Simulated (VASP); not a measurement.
Set up this calculation in VASP 6.6.1, as the native input.

* Task: single point
* Functional: PBE
* Potentials or basis: VASP PAW PBE potentials, release 64 (Si, F)
* Cutoff: 520 eV
* k mesh: 4 × 4 × 4
* Occupations: gaussian, width 0.1 eV
* Spin: no spin polarisation
* Dipole correction: no
* Further INCAR settings: ALGO = Fast; EDIFF = 1e-06; NBANDS = 20

The structure of SiF3 (a cell with a defect) lies in POSCAR:

```
SiF3
1.0
   -2.7112570000      2.7046670000      2.7272800000
    2.7173390000     -2.7272500000      2.7559450000
    2.7110520000      2.7270450000     -2.7498630000
Si F
1 3
Direct
    1.0206490095      0.9988701021      1.0133623726
    0.3374441168      0.3249832627      0.3597577730
    0.6725317838      1.0030330494      0.0025435451
   -0.0172221985      0.0133956373      0.6683459802
```

The cell was built by a generator and needn't be a form met in nature.

The input as run:

INCAR

```
PREC = Accurate ; ENCUT = 520
EDIFF = 1E-6 ; ISMEAR = 0
SIGMA = 0.1 ; LREAL = F
LASPH = T ; NELM = 60
ALGO = Fast ; ISIF = 2
LWAVE = F ; LCHARG = T
GGA = PE ; LELF = T
LVHAR = T ; NBANDS = 20
```

KPOINTS

```
Automatic mesh
0
Gamma
  4 4 4
```

Potentials or basis: VASP PAW PBE potentials, release 64 (Si, F).

Command:

```console
$ cat potpaw_PBE.64/Si/POTCAR potpaw_PBE.64/F/POTCAR > POTCAR
$ mpirun -np 1 vasp_std > vasp.out
```

Results of the run:

```json
{
  "Pressure": "1.9 GPa",
  "Largest force": "2.185 eV/Å",
  "Band gap on the k mesh": "none (metal or under the smearing width)"
}
```

Caveat: the k mesh is coarse (spacing up to 0.41 Å⁻¹), so the values aren't converged; an odd number of electrons without spin polarisation forces a metal; a magnetic or distorted state may lie lower.

Wall time 45 s on 1 thread of Intel(R) Xeon(R) Platinum 8259CL CPU @ 2.50GHz (Skylake/Cascade Lake) (shared host), peak memory 0.22 GiB.
